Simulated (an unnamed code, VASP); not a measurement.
# SiC (honeycomb SiC, 1 layer): VASP beside the unnamed code

One calculation is typed for both programs; each brings its own data sets. How far apart do they land? The structure shown is the end of the unnamed-code relaxation below.

Program: the unnamed code. Level of theory: plane waves, with VASP 6.6.1 beside it; PBE. Results are calculated unless marked as measured.

## 1. The starting structure

The cell holds 2 atoms: 1 C and 1 Si. Cell: a = 3.097 Å, b = 3.097 Å, c = 22.000 Å, α = 90.0°, β = 90.0°, γ = 120.0°. Vacuum lies along c.

## 2. The unnamed code: relaxation, PBE

The unnamed code runs on its default PAW (the set named soft_2) files.

This run makes the geometry at which the two programs are then compared.

input.yaml reads:

```yaml
crystal:
  lattice:
    - [3.1, 0.0, 0.0]
    - [-1.55, 2.6846787517, 0.0]
    - [0.0, 0.0, 22.0]
  atoms:
    - { symbol: C, position: [0.6666666667, 0.3333333333, 0.5] }
    - { symbol: Si, position: [0.3333333333, 0.6666666667, 0.5] }
kpoints:
  mp_grid: { grid: [12, 12, 1] }
hamiltonian:
  xc: pbe
scf:
  occupations: { method: fermi_dirac, width: 0.05 }
  convergence: { dr2_threshold: 1.0e-08 }
efield:
  axis: 3
  dipole_correction: true
  ramp_position: 0.97
  ramp_width: 0.04
relax:
  f_tol: 0.01
  cell: { fix: [c, alpha, beta] }
output:
  write_potential: true
  write_density: true
  volumetric_format: npy
```

Command:

```console
$ dft run input.yaml --threads 2 --pin off --max-ram 4096MiB --backend cpu --events-out ev --progress --plain --runs-dir out
```

Numbers of over 12 decimals in the logs are rounded to 6 here.

Log:

```text
Warning: relax.cell: scf.convergence.dr2_threshold = 1e-8 eV is looser than the 2e-10 eV advised for a relaxation that steers and ends on the stress (1e-10 eV for each atom of the cell: 2). What an SCF threshold leaves in a stress goes as its square root, and in the free energy as the threshold itself, and one threshold admits the most on a small cell: [figures from the program's tests cut] Set scf.convergence.dr2_threshold to 2e-10 eV or tighter. The threshold is an SCF's pass mark: one that does not reach it within its budget of iterations ends unconverged, or closes short of it on a stop that the run arms, and scf.convergence.dr2_threshold's page says what that costs each kind of run
Engine: dft, aarch64-unknown-linux-gnu
Pseudopotentials: kind: paw
Pseudopotential: C, paw, valence charge 4, recommended cutoff 420 eV (normal), C.paw
Pseudopotential: Si, paw, valence charge 4, recommended cutoff 420 eV (normal), Si.paw
Functional definition: PBE
  parameter kappa = 0.804
  parameter beta = 0.066725
  exchange = pbe_x(kappa = kappa, mu = beta*pi^2/3)
  correlation = pbe_c(beta = beta)
Crystal: 2 atoms, lattice volume = 183.095 Å³
Basis set: ecut = 420 eV, 3529 PW (Γ), exchange–correlation on 48×48×300 points (8 copies of the dense FFT grid, shifted against one another)
Bands: 8, of which v1, the nominal top of the filled ones, is band 4 counted from 1 (3 counted from 0)
Symmetry: 6 space group operations
k-points: 19 of 144 (time reversal used)
Non-local potential: C, projectors of the file, l = 0: 2, l = 1: 2, l = 2: 1
Non-local potential: Si, projectors of the file, l = 0: 2, l = 1: 2, l = 2: 2
PAW form: soft (Blöchl's): semilocal exchange-correlation on the pseudo side does not see the compensation charge
PAW one-centre angular grid: C, 110 points (default); XC on 64 Gauss nodes
PAW one-centre angular grid: Si, 110 points (default); XC on 64 Gauss nodes
Initial density: superposition of atomic densities (neutral atoms: chi_scale 0, normalization atom), corrected by the library's trained network
Initial wavefunctions: pseudopotential atomic-orbital guess
Functional: x = pbe(κ = 0.804, μ = 0.219515), c = pbe(β = 0.066725)
SCF iter   1: F=—  HF=-886.151587 eV  |F-HF|=—  |Δ(HF+E_count)|=         —  Δρ=1.12e-3  dr2=2.40e-3  ethr=1.77e-3  p=0.000 e·Å  D=9.50e-7 V/Å  ΔV_dip=-0.00 eV  dr2_dipole=5.66e-9  V_vac-E_F(+/−)=3.93/3.93 eV  ⟨swp⟩=7.6  Hψ=1520  notcnv=0
efield: sawtooth ramp at fractional position 0.9700 (set: `efield.ramp_position`, or a place that a band, a saddle search or an elastic batch's reference lends), width 0.0400; the density the first Hamiltonian is built on has a dipole p = 0.000 e·Å; the dipole correction subtracts the counter field D = 9.50e-7 V/Å, which shifts the + side's vacuum level by -0.00 eV against the − side's; the planar-averaged density in the ramp window peaks in size at 8.6e-7 e/Å³
preconditioner: auto → none  [insulator: Δε(μ)=2.531 eV  Ē_g=11.349 eV  σ=0.050 eV  W_gap=1.00  n_scr=10 (ndim 8)  ℏωp=7.8 eV  f_vac=0.776  D(μ)=0.00/eV (n_scr^D=0)  ε∞_Penn≈1.5]
SCF iter   2: F=—  HF=-886.152453 eV  |F-HF|=—  |Δ(HF+E_count)|=   8.66e-4  Δρ=5.12e-4  dr2=4.62e-4  ethr=3.01e-5  p=0.000 e·Å  D=5.38e-5 V/Å  ΔV_dip=-0.00 eV  dr2_dipole=2.37e-8  V_vac-E_F(+/−)=3.85/3.85 eV  ⟨swp⟩=2.7  Hψ=439  notcnv=0
SCF iter   3: F=—  HF=-886.152987 eV  |F-HF|=—  |Δ(HF+E_count)|=   5.34e-4  Δρ=3.27e-4  dr2=2.35e-4  ethr=5.77e-6  p=-0.000 e·Å  D=-1.56e-4 V/Å  ΔV_dip=0.00 eV  dr2_dipole=1.84e-7  V_vac-E_F(+/−)=3.79/3.78 eV  ⟨swp⟩=2.2  Hψ=303  notcnv=0
SCF iter   4: F=—  HF=-886.152953 eV  |F-HF|=—  |Δ(HF+E_count)|=   3.42e-5  Δρ=7.20e-5  dr2=5.78e-6  ethr=2.94e-6  p=0.000 e·Å  D=4.32e-5 V/Å  ΔV_dip=-0.00 eV  dr2_dipole=1.28e-8  V_vac-E_F(+/−)=3.79/3.79 eV  ⟨swp⟩=2.6  Hψ=226  notcnv=0
SCF iter   5: F=—  HF=-886.153016 eV  |F-HF|=—  |Δ(HF+E_count)|=   6.24e-5  Δρ=2.07e-5  dr2=1.63e-6  ethr=7.23e-8  p=-0.000 e·Å  D=-1.34e-4 V/Å  ΔV_dip=0.00 eV  dr2_dipole=1.33e-7  V_vac-E_F(+/−)=3.79/3.79 eV  ⟨swp⟩=2.1  Hψ=250  notcnv=0
SCF iter   6: F=—  HF=-886.153016 eV  |F-HF|=—  |Δ(HF+E_count)|=   6.50e-7  Δρ=9.51e-6  dr2=7.79e-7  ethr=2.03e-8  p=0.000 e·Å  D=1.15e-4 V/Å  ΔV_dip=-0.00 eV  dr2_dipole=1.00e-7  V_vac-E_F(+/−)=3.79/3.79 eV  ⟨swp⟩=2.4  Hψ=209  notcnv=0
SCF iter   7: F=—  HF=-886.153016 eV  |F-HF|=—  |Δ(HF+E_count)|=   1.25e-7  Δρ=2.22e-6  dr2=1.08e-8  ethr=9.74e-9  p=0.000 e·Å  D=7.32e-6 V/Å  ΔV_dip=-0.00 eV  dr2_dipole=5.01e-10  V_vac-E_F(+/−)=3.79/3.79 eV  ⟨swp⟩=2.2  Hψ=188  notcnv=0
[...]
preconditioner: auto → none  [insulator: Δε(μ)=2.549 eV  Ē_g=11.349 eV  σ=0.050 eV  W_gap=1.00  n_scr=10 (ndim 8)  ℏωp=7.8 eV  f_vac=0.774  D(μ)=0.00/eV (n_scr^D=0)  ε∞_Penn≈1.5]
SCF iter   2: F=—  HF=-886.153234 eV  |F-HF|=—  |Δ(HF+E_count)|=   2.20e-5  Δρ=6.76e-5  dr2=8.21e-6  ethr=7.95e-7  p=-0.000 e·Å  D=-1.38e-5 V/Å  ΔV_dip=0.00 eV  dr2_dipole=5.72e-10  V_vac-E_F(+/−)=3.78/3.78 eV  ⟨swp⟩=2.0  Hψ=224  notcnv=0
SCF iter   3: F=—  HF=-886.153236 eV  |F-HF|=—  |Δ(HF+E_count)|=   1.55e-6  Δρ=1.59e-5  dr2=2.95e-7  ethr=1.03e-7  p=-0.000 e·Å  D=-1.86e-6 V/Å  ΔV_dip=0.00 eV  dr2_dipole=6.42e-11  V_vac-E_F(+/−)=3.79/3.79 eV  ⟨swp⟩=2.1  Hψ=220  notcnv=0
SCF iter   4: F=-886.153236 eV  HF=-886.153236 eV  |F-HF|=2.90e-9  |Δ(HF+E_count)|=   1.09e-7  Δρ=2.73e-6  dr2=9.04e-9  ethr=1.25e-10  p=-0.000 e·Å  D=-1.35e-5 V/Å  ΔV_dip=0.00 eV  dr2_dipole=5.53e-10  V_vac-E_F(+/−)=3.79/3.79 eV  ⟨swp⟩=8.0  Hψ=965  notcnv=0
SCF 3 converged in 4 iterations: F = -886.153236 eV  dr2 = 9.04e-9
  greatest PAW one-centre occupation: 0.652 electrons in one spin orbital (limit 2), on the C atom at site 0 (counted from 0), in its partial waves of l = 0
relax step   3: F+E_penalty+E_count = -886.15323573 eV  Δ(F+E_penalty+E_count) = -7.795e-5 eV  max|allowed force component| = 1.846e-4 eV/Å  Δτ_max = 0.0000 Å  P = +0.000 GPa  Ω = 182.697 Å³  energy of the carried Pulay correction = +7.553e-5 eV  fix = [c, alpha, beta]  reactions: c +0.000 GPa  (4 SCF iters, accepted)
Initial wavefunctions: pseudopotential atomic-orbital guess (no wavefunctions were taken with the density)
iter 1 solved again at ethr=2.07e-6 eV; its pass at ethr=3.10e-3 eV (dr2=1.65e-4 eV) is discarded
SCF iter   1: F=—  HF=-886.153129 eV  |F-HF|=—  |Δ(HF+E_count)|=         —  Δρ=4.29e-6  dr2=1.67e-8  ethr=2.07e-6  p=-0.000 e·Å  D=-1.35e-5 V/Å  ΔV_dip=0.00 eV  dr2_dipole=5.56e-10  V_vac-E_F(+/−)=3.79/3.79 eV  ⟨swp⟩=3.1  Hψ=1978  notcnv=0
efield: sawtooth ramp at fractional position 0.9700 (set: `efield.ramp_position`, or a place that a band, a saddle search or an elastic batch's reference lends), width 0.0400; the density the first Hamiltonian is built on has a dipole p = -0.000 e·Å; the dipole correction subtracts the counter field D = -1.35e-5 V/Å, which shifts the + side's vacuum level by +0.00 eV against the − side's; the planar-averaged density in the ramp window peaks in size at 3.1e-8 e/Å³
eigensolver tolerance schedule: the retry pair's looser diagonalisation over-reported the residual by 9880.47 of it (diagonalisation noise at an unbounded share of the residual, at the tolerance the schedule requests for it); recorded, not acted on — ethr = c·dr2/N_el stays at c = 1.0e-1
preconditioner: auto → none  [insulator: Δε(μ)=2.544 eV  Ē_g=11.343 eV  σ=0.050 eV  W_gap=1.00  n_scr=10 (ndim 8)  ℏωp=7.8 eV  f_vac=0.774  D(μ)=0.00/eV (n_scr^D=0)  ε∞_Penn≈1.5]
SCF iter   2: F=—  HF=-886.153173 eV  |F-HF|=—  |Δ(HF+E_count)|=   4.38e-5  Δρ=2.50e-6  dr2=1.31e-8  ethr=2.09e-10  p=0.000 e·Å  D=3.13e-6 V/Å  ΔV_dip=-0.00 eV  dr2_dipole=4.91e-10  V_vac-E_F(+/−)=3.79/3.79 eV  ⟨swp⟩=3.9  Hψ=332  notcnv=0
SCF iter   3: F=-886.153173 eV  HF=-886.153173 eV  |F-HF|=8.26e-10  |Δ(HF+E_count)|=   2.02e-9  Δρ=1.53e-6  dr2=1.74e-9  ethr=1.25e-10  p=-0.000 e·Å  D=-6.33e-6 V/Å  ΔV_dip=0.00 eV  dr2_dipole=1.56e-11  V_vac-E_F(+/−)=3.79/3.79 eV  ⟨swp⟩=8.9  Hψ=1163  notcnv=0
SCF 4 converged in 3 iterations: F = -886.153173 eV  dr2 = 1.74e-9
relax step   4: F+E_penalty+E_count = -886.15317325 eV  Δ(F+E_penalty+E_count) = +6.248e-5 eV  max|allowed force component| = 1.323e-4 eV/Å  Δτ_max = 0.0000 Å  P = -0.000 GPa  Ω = 182.697 Å³  fix = [c, alpha, beta]  reactions: c -0.000 GPa  stress off target by 5.57e-4 GPa on what of the cell is left free  SCF on the basis re-selected at this cell (its energy is not comparable with the rows above)  (3 SCF iters)
basis re-selected at this cell: Δ(F+E_penalty+E_count) = +6.248e-5 eV, ΔP = -0.001 GPa vs the last step (what re-selecting the basis moved, of the pressure what is left beyond the Pulay correction that the steps carried, after the strain that the cell walked since its last selection, with what the two solves' SCF thresholds leave and, on support functions, any second-order correction that the steps lacked; it is no m [...]
WARN: The output density's exchange-correlation potential varies sharply where the density is thin. Do not read a vacuum level from v_tot or v_xc, or from such a field of the output density. On a cell that repeats whose density bears no net charge and no dipole along the vacuum's axis use v_es (v_loc + v_h of the components); under efield.dipole_correction with no amplitude use v_es + v_field, which holds any externa [...]
SCF converged after 3 iterations
Free energy (F): -886.153173 eV
Harris-Foulkes:  -886.153173 eV  (|F-HF|=8.26e-10)
Internal energy: -886.153173 eV  (E = F + TS)
E sigma→0 (E₀):  -886.153173 eV
Fermi energy:    -2.130255 eV
Dipole field:    D = -0.000001 V/Å  (p = -0.000001 e·Å, saw-weighted, corrected)
Work function:   Φ+ = 3.7855 eV   Φ− = 3.7854 eV
Levels:          The Fermi level and band energies are counted from a zero that moves with the ramp; work functions are not
--- Per-component energies (eV) ---
  E_band       = -71.859722
  E_kinetic    = 131.424156
  E_local      = -2269.408242  (includes V_loc(G=0)·N_el)
  E_nonlocal   = 52.682029
  E_hartree    = 1064.479199
  E_xc         = -103.405809
  E_vxc        = -106.393018  (∫ρ·V_xc dr)
  E_paw        = -612.031881  (= ΣΔE_a)
  E_vpaw       = -9.122975  (= ΣTr[D̂ρ^β])
  E_aug_tail   = 0.000014  (compensation charges beyond the density's cutoff)
  E_efield     = 0.000000  (sawtooth field / dipole correction)
  E_vefield    = 0.000001  (∫n·V_field dr)
  E_ewald      = 850.107361
  E_smearing   = -0.000000  (= −TS)
  E_closure    = 0.000000  (closes the sum)
  Σ components = -886.153173   (vs F -886.153173, Δ=0.00e0)
--- Forces (eV/Å), atoms counted from 1 ---
  atom   1  C      0.00000000     0.00000000    -0.00014012
  atom   2  Si     0.00000000    -0.00000000     0.00012455
  max |Σ_I F_I| component: 1.56e-5 eV/Å
--- Stress (GPa, compression-positive) ---
       -0.000557      -0.000000      -0.000000
       -0.000000      -0.000557       0.000000
       -0.000000       0.000000      -0.000138
  P = ⅓ Tr σ = -0.0004 GPa (-0.004 kbar)
--- Band table (eV; the first three rows and the last of 19) ---
  k-point 0: bands = ["-17.0606", "-7.1355", "-4.7085", "-4.7085", "-0.3126", "1.3355", "1.6813", "2.3063"]
  k-point 1: bands = ["-16.9464", "-7.0160", "-5.2101", "-4.8442", "-0.1224", "1.4662", "1.8318", "2.4721"]
  k-point 2: bands = ["-16.6078", "-6.6610", "-6.4123", "-5.1803", "0.3168", "1.8318", "2.2406", "2.6664"]
  k-point 18: bands = ["-13.5214", "-10.6428", "-9.0276", "-3.3751", "-0.8166", "3.5388", "3.8471", "5.4289"]
--- Relaxed structure (3 steps of the walk, 3 accepted, 1 SCFs on fresh bases) ---
  F+E_penalty+E_count = -886.15317325 eV   max|allowed force component| = 1.323e-4 eV/Å   (the final SCF, on the basis selected at the relaxed cell)
  cell:  # Å, volume = 182.6965 Å³
    - [3.096624, 0, 0]
    - [-1.548312, 2.681755, 0]
    - [0, 0, 22.0]
  atoms:
    - { symbol: C, position: [0.666667, 0.333333, 0.500000] }
    - { symbol: Si, position: [0.333333, 0.666667, 0.500000] }
```

The job ended after 5.2 s (2 threads of Arm Neoverse V2, shared host; peak memory 0.41 GiB).

Reading the cycles: dr2 is the Hartree energy of the density residual (eV), the measure of convergence; HF is the Harris–Foulkes estimate of the energy, which meets the free energy F at convergence.

(Part 1 of 2 ends here.)

[Lines on the potential files, build, host, timing and source positions are cut from VASP's logs without a mark.]

[Logs are printed without paths, hosts, clocks, repeated set-up lines and the standing remarks that a program may print on its own settings, such as how far it seeks lower states.]

[Hosts, paths, dates, database ids (printed as entryN), source tags and the programs' standing remarks are cut or masked in the printed files.]

[VASP runs that did not converge can be left out without a line of their own.]
